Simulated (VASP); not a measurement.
Level of theory: HSE06 screened hybrid, VASP's PBE PAW potentials (set 64) (plane waves; VASP).

A VASP calculation is set up with these files.

### INCAR
```
# general
SYSTEM    =  Ga32As32H
PREC      =  Normal
ENCUT     =  400
LREAL     =  Auto
LASPH     =  .TRUE.
ISYM      =  0
NELECT    =  259.0

# electronic loop
EDIFF     =  1E-5
NELM      =  50
NELMIN    =  4
ALGO      =  Normal
LMAXMIX   =  4

# smearing
ISMEAR    =  0
SIGMA     =  0.05

# functional
GGA       =  PE
LHFCALC   =  .TRUE.
AEXX      =  0.25
HFSCREEN  =  0.2
PRECFOCK  =  Fast

# spin
ISPIN     =  2
MAGMOM    =  65*0.0154
NUPDOWN   =  1

# ions
ISIF      =  0

# output
LWAVE     =  .FALSE.
LCHARG    =  .FALSE.
LORBIT    =  10
```

POSCAR:
```
Ga32As32H
1
   11.5222104216     0.0000000000     0.0000000000
    0.0000000000    11.5222104216     0.0000000000
    0.0000000000     0.0000000000    11.5222104216
Ga As H
32 32 1
Direct
  0.5018314989   0.0010640230   0.0009614149
  0.7487652696   0.2481795349   0.0008201787
  0.7487109275   0.0009005848   0.2480951739
  0.0002346127   0.0000923351   0.0001063413
  0.2499131735   0.2497903689   0.9977945804
  0.5003715014   0.5004160550   0.9976513820
  0.7500683458   0.7500148393   0.0001387272
  0.2496972460   0.9975975050   0.2493056227
  0.4920336873   0.2572256118   0.2572221236
  0.7520431540   0.5002078734   0.2496534467
  0.5002995120   0.9978873409   0.5001000810
  0.7517992705   0.2495926511   0.5002873353
  0.7501453878   0.9996759348   0.7500908564
  0.0008115833   0.5018426936   0.0006574900
  0.2481284212   0.7486234357   0.0007316956
  0.9975892740   0.2496091711   0.2495740415
  0.2571403705   0.4924303679   0.2571054788
  0.4998671445   0.7516788183   0.2497238673
  0.0007325697   0.0008927324   0.5019074583
  0.2573722700   0.2574397981   0.4921950822
  0.4926684321   0.4920457583   0.4925163525
  0.7487737449   0.7487526403   0.5017441814
  0.2480912665   0.0008262753   0.7486603072
  0.5002998774   0.2495000299   0.7519125620
  0.7488177304   0.5017682696   0.7485664743
  0.0009563712   0.7489933489   0.2480654114
  0.9979285373   0.5001575108   0.5000076792
  0.2496201490   0.7518037220   0.4999320804
  0.0010011419   0.2480437098   0.7487972623
  0.2495934000   0.5001531314   0.7518424253
  0.5017488787   0.7490619525   0.7486464688
  0.0001307467   0.7496577909   0.7500201350
  0.6214972642   0.1283168999   0.1282176104
  0.8748832493   0.3750339789   0.1234561356
  0.8748021350   0.1234880645   0.3750236370
  0.1252610934   0.1252657892   0.1251496221
  0.3749878198   0.3752038826   0.1212315968
  0.6248391894   0.6247997093   0.1252114860
  0.8750132393   0.8750821988   0.1249489322
  0.3747948288   0.1211649561   0.3748441420
  0.6283988777   0.3746867512   0.3746266416
  0.8749519208   0.6263315076   0.3748955407
  0.6248952198   0.1249449389   0.6248404005
  0.8749748952   0.3749272925   0.6261581789
  0.8750232363   0.1249244822   0.8749624216
  0.1280524132   0.6216577402   0.1280315687
  0.3749519097   0.8747278579   0.1233957036
  0.1213311916   0.3748560752   0.3746883295
  0.3748247332   0.6279389862   0.3749122689
  0.6262332517   0.8747587721   0.3748623239
  0.1282451543   0.1281746013   0.6215495884
  0.3748837954   0.3746847017   0.6285375796
  0.6213741668   0.6214680666   0.6214114695
  0.8749433285   0.8746596036   0.6250660111
  0.3749618306   0.1234368901   0.8748493728
  0.6263798477   0.3749903396   0.8747945685
  0.8747882850   0.6249948135   0.8748261266
  0.1235060048   0.8749944032   0.3749126374
  0.1251738335   0.6246615313   0.6246775319
  0.3749039926   0.8749075811   0.6260173069
  0.1235630580   0.3749372557   0.8748702601
  0.3750003694   0.6262604054   0.8746550394
  0.6250433673   0.8748754242   0.8749536580
  0.1250046723   0.8748973959   0.8749133944
  0.3745433291   0.3743492888   0.3757571974
```

### KPOINTS
```
kpoints
0
gamma
 1 1 1
```

POTCAR, in this order: Ga As H (PBE.64 set). Program: vasp_gam. Read from the step before: WAVECAR.

Output of the run:

OUTCAR:
```
 ion  position               nearest neighbor table
   1  0.502  0.001  0.001-  33 2.49  55 2.50  63 2.50  47 2.50
   2  0.749  0.248  0.001-  33 2.49  56 2.50  45 2.50  34 2.50
   3  0.749  0.001  0.248-  33 2.49  39 2.50  50 2.50  35 2.50
   4  0.000  0.000  0.000-  39 2.50  64 2.50  45 2.50  36 2.50
   5  0.250  0.250  0.998-  37 2.49  55 2.49  61 2.49  36 2.50
   6  0.500  0.500  0.998-  37 2.49  62 2.49  56 2.49  38 2.50
   7  0.750  0.750  0.000-  39 2.49  57 2.49  63 2.50  38 2.50
   8  0.250  0.998  0.249-  47 2.49  40 2.49  58 2.49  36 2.50
   9  0.492  0.257  0.257-  40 2.47  37 2.47  41 2.48  33 2.58
  10  0.752  0.500  0.250-  41 2.49  34 2.49  42 2.49  38 2.50
  11  0.500  0.998  0.500-  40 2.49  60 2.49  50 2.49  43 2.50
  12  0.752  0.250  0.500-  41 2.49  35 2.49  44 2.49  43 2.50
  13  0.750  1.000  0.750-  63 2.49  54 2.49  45 2.49  43 2.50
  14  0.001  0.502  0.001-  46 2.49  57 2.49  61 2.50  34 2.50
  15  0.248  0.749  0.001-  46 2.49  64 2.50  62 2.50  47 2.50
  16  0.998  0.250  0.250-  48 2.49  34 2.49  35 2.49  36 2.50
  17  0.257  0.492  0.257-  49 2.47  37 2.47  48 2.47  46 2.58
  18  0.500  0.752  0.250-  49 2.49  47 2.49  50 2.49  38 2.50
  19  0.001  0.001  0.502-  51 2.49  54 2.50  35 2.50  58 2.50
  20  0.257  0.257  0.492-  48 2.47  40 2.47  52 2.48  51 2.58
  21  0.493  0.492  0.493-  41 2.47  52 2.48  49 2.48  53 2.57
  22  0.749  0.749  0.502-  53 2.49  54 2.50  50 2.50  42 2.50
  23  0.248  0.001  0.749-  51 2.49  64 2.50  60 2.50  55 2.50
  24  0.500  0.250  0.752-  52 2.49  55 2.49  56 2.49  43 2.50
...
```

File OSZICAR:
```
       N       E                     dE             d eps       ncg     rms          rms(c)
DAV:   1    -0.308931146101E+03   -0.30893E+03   -0.22012E+01   660   0.124E+01    0.137E+01
DAV:   2    -0.309062307089E+03   -0.13116E+00   -0.58740E-01   708   0.122E+00    0.910E+00
DAV:   3    -0.309005918554E+03    0.56389E-01   -0.39347E-02   723   0.350E-01    0.535E+00
DAV:   4    -0.308986214757E+03    0.19704E-01   -0.18550E-02   708   0.220E-01    0.303E+00
DAV:   5    -0.308980122611E+03    0.60921E-02   -0.45671E-03   735   0.107E-01    0.171E+00
DAV:   6    -0.308977940364E+03    0.21822E-02   -0.99037E-04   720   0.562E-02    0.953E-01
DAV:   7    -0.308977184732E+03    0.75563E-03   -0.32766E-04   711   0.347E-02    0.524E-01
DAV:   8    -0.308976946575E+03    0.23816E-03   -0.11298E-04   729   0.208E-02    0.285E-01
DAV:   9    -0.308976878171E+03    0.68403E-04   -0.34810E-05   594   0.122E-02    0.154E-01
DAV:  10    -0.308976862784E+03    0.15387E-04   -0.12990E-05   360   0.788E-03    0.841E-02
DAV:  11    -0.308976862417E+03    0.36718E-06   -0.54655E-06   369   0.491E-03
   1 F= -.30897686E+03 E0= -.30897686E+03  d E =-.372167E-12  mag=     1.0000
```

**OUTCAR**
```
------------------------ aborting loop because EDIFF is reached ----------------------------------------
  volume of cell :     1529.70
      direct lattice vectors                 reciprocal lattice vectors
    11.522210422  0.000000000  0.000000000     0.086788903  0.000000000  0.000000000
     0.000000000 11.522210422  0.000000000     0.000000000  0.086788903  0.000000000
     0.000000000  0.000000000 11.522210422     0.000000000  0.000000000  0.086788903
  FREE ENERGIE OF THE ION-ELECTRON SYSTEM (eV)
  ---------------------------------------------------
  free  energy   TOTEN  =      -308.9768624172 eV

  energy  without entropy=     -308.9768624172  energy(sigma->0) =     -308.97686242

  exchange ACFDT corr.  =         0.00000000  see jH, gK, PRB 81, 115126

 total charge

# of ion       s       p       d       tot
------------------------------------------
    1        1.098   1.187   0.137   2.422
    2        1.098   1.187   0.136   2.421
    3        1.098   1.186   0.136   2.421
    4        1.100   1.187   0.137   2.424
    5        1.100   1.190   0.137   2.427
    6        1.100   1.190   0.137   2.428
    7        1.100   1.188   0.137   2.424
    8        1.100   1.191   0.138   2.428
    9        1.088   1.169   0.151   2.408
   10        1.100   1.191   0.138   2.429
   11        1.100   1.191   0.137   2.428
   12        1.100   1.191   0.137   2.428
   13        1.100   1.188   0.137   2.425
   14        1.098   1.188   0.137   2.422
   15        1.098   1.188   0.137   2.422
   16        1.100   1.190   0.137   2.427
   17        1.089   1.170   0.150   2.409
   18        1.100   1.190   0.137   2.427
   19        1.098   1.187   0.136   2.421
   20        1.087   1.169   0.151   2.408
   21        1.088   1.170   0.151   2.409
   22        1.098   1.187   0.136   2.421
   23        1.098   1.187   0.136   2.422
   24        1.100   1.191   0.137   2.428
   25        1.098   1.187   0.136   2.422
   26        1.098   1.187   0.137   2.422
   27        1.100   1.191   0.137   2.428
   28        1.100   1.190   0.137   2.427
   29        1.098   1.187   0.136   2.421
   30        1.100   1.191   0.138   2.429
   31        1.098   1.186   0.136   2.421
   32        1.100   1.188   0.137   2.425
   33        1.231   1.611   0.025   2.867
   34        1.222   1.627   0.026   2.875
   35        1.222   1.627   0.026   2.875
   36        1.221   1.623   0.025   2.870
   37        1.224   1.626   0.028   2.878
   38        1.221   1.623   0.025   2.870
   39        1.221   1.626   0.026   2.873
   40        1.225   1.626   0.028   2.878
   41        1.224   1.626   0.028   2.878
   42        1.222   1.627   0.026   2.875
   43        1.221   1.623   0.025   2.870
   44        1.222   1.627   0.026   2.875
   45        1.221   1.625   0.026   2.872
   46        1.231   1.611   0.025   2.867
   47        1.222   1.627   0.026   2.875
   48        1.225   1.626   0.028   2.878
   49        1.224   1.626   0.028   2.878
   50        1.222   1.627   0.026   2.875
   51        1.231   1.610   0.025   2.866
   52        1.225   1.625   0.028   2.878
   53        1.231   1.611   0.025   2.867
   54        1.221   1.625   0.026   2.872
   55        1.222   1.627   0.026   2.875
   56        1.222   1.627   0.026   2.875
   57        1.221   1.626   0.026   2.873
   58        1.222   1.627   0.026   2.875
   59        1.221   1.624   0.025   2.870
   60        1.222   1.627   0.026   2.875
   61        1.222   1.627   0.026   2.875
   62        1.222   1.627   0.026   2.875
   63        1.221   1.625   0.026   2.872
   64        1.221   1.625   0.026   2.872
   65        0.482   0.005   0.000   0.487
--------------------------------------------------
tot         74.763  89.929   5.269 169.961

 magnetization (x)

# of ion       s       p       d       tot
------------------------------------------
    1        0.018   0.001  -0.000   0.018
    2        0.018   0.001  -0.000   0.018
    3        0.018   0.001  -0.000   0.019
    4        0.012   0.000  -0.000   0.012
    5        0.012   0.001  -0.000   0.013
    6        0.012   0.001  -0.000   0.013
    7        0.012   0.000  -0.000   0.012
    8        0.012   0.001  -0.000   0.013
    9        0.023   0.005   0.000   0.028
   10        0.012   0.001  -0.000   0.013
   11        0.012   0.001  -0.000   0.013
   12        0.012   0.001  -0.000   0.013
   13        0.012   0.000  -0.000   0.012
   14        0.018   0.001  -0.000   0.018
   15        0.018   0.001  -0.000   0.018
   16        0.012   0.001  -0.000   0.013
   17        0.023   0.005   0.000   0.028
   18        0.012   0.001  -0.000   0.013
   19        0.018   0.001  -0.000   0.018
   20        0.023   0.005   0.000   0.028
...
```
(Selected blocks of OUTCAR.)

The cell is charged, with a uniform compensating background. The supercell is sampled at Γ alone, which is coarse: total energies, pressure and levels can be off, energies of defects by several tenths of an eV.

The cell is a supercell with a defect, built from GaAs (zinc blende): H_i, charge -2. The unpaired electron is not bound to the hydrogen: its moment is spread thinly over the whole cell, as for an electron in the conduction band. So this is not a true localised -2 state of the defect. The cell's shape comes from a PBE relaxation.
